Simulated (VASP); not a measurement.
Input:

```
CELL_PARAMETERS angstrom
      1.98900    -3.44506     0.00000
      1.98900     3.44506     0.00000
      0.00000     0.00000     5.43794
ATOMIC_POSITIONS crystal
  Mn 0.00000 0.00000 0.50000
  Mn 0.00000 0.00000 0.00000
  Sb 0.33333 0.66667 0.25000
  Sb 0.66667 0.33333 0.75000
```
Starting moments (μB, in the order of the record's atoms Mn Mn Sb Sb): 2.8 2.8 -0.1 -0.1.

The numbers are results of PBEsol GGA, VASP's PBE PAW potentials (set 64) (plane waves; VASP), not measurements. Settings: 480 eV cut-off, 12×12×8 Γ-centred mesh, first-order Methfessel-Paxton smearing of 0.10 eV, potentials Mn_pv Sb.

Each row applies one change to this cell, which was relaxed at other settings and keeps the small stress of the first row; at a fixed cut-off the stress holds a Pulay part, so it need not integrate to ΔE exactly. Stress is in GPa, positive when the cell is compressed.

```tsv
change	ΔE (meV/atom)	σxx	σyy	σzz	largest shear component, with its sign (GPa)	largest force (eV/Å)	moment (μB)
none	0.0	0.44	0.44	0.56	0.00	0.000	5.62
uniaxial strain of +0.5 % along z	-0.2	0.30	0.30	0.10	0.00	0.000	5.69
uniaxial strain of -0.5 % along z	0.5	0.64	0.64	1.17	0.00	0.000	5.57
uniaxial strain of +1.0 % along z	-0.2	0.18	0.18	-0.29	0.00	0.000	5.76
uniaxial strain of -1.0 % along z	1.5	0.86	0.86	1.86	0.00	0.000	5.51
uniaxial strain of +1.5 % along z	0.0	0.02	0.02	-0.74	0.00	0.000	5.82
uniaxial strain of -1.5 % along z	2.8	1.08	1.08	2.54	0.00	0.000	5.45
uniaxial strain of +2.0 % along z	0.5	-0.19	-0.19	-1.28	0.00	0.000	5.86
uniaxial strain of -2.0 % along z	4.6	1.26	1.26	3.10	0.00	0.000	5.37
uniaxial strain of +2.5 % along z	1.3	-0.45	-0.45	-1.92	0.00	0.000	5.89
uniaxial strain of -2.5 % along z	6.6	1.44	1.44	3.69	0.00	0.000	5.28
uniaxial strain of +3.0 % along z	2.5	-0.74	-0.74	-2.61	0.00	0.000	5.91
uniaxial strain of -3.0 % along z	9.0	1.66	1.66	4.38	0.00	0.000	5.20
```

Failed runs are left out, and for metals the shear rows, which the mesh's noise covers.

The compound is MnSb in the NiAs type structure. The spin order is the one that the start imposed; others were not tried in this run.
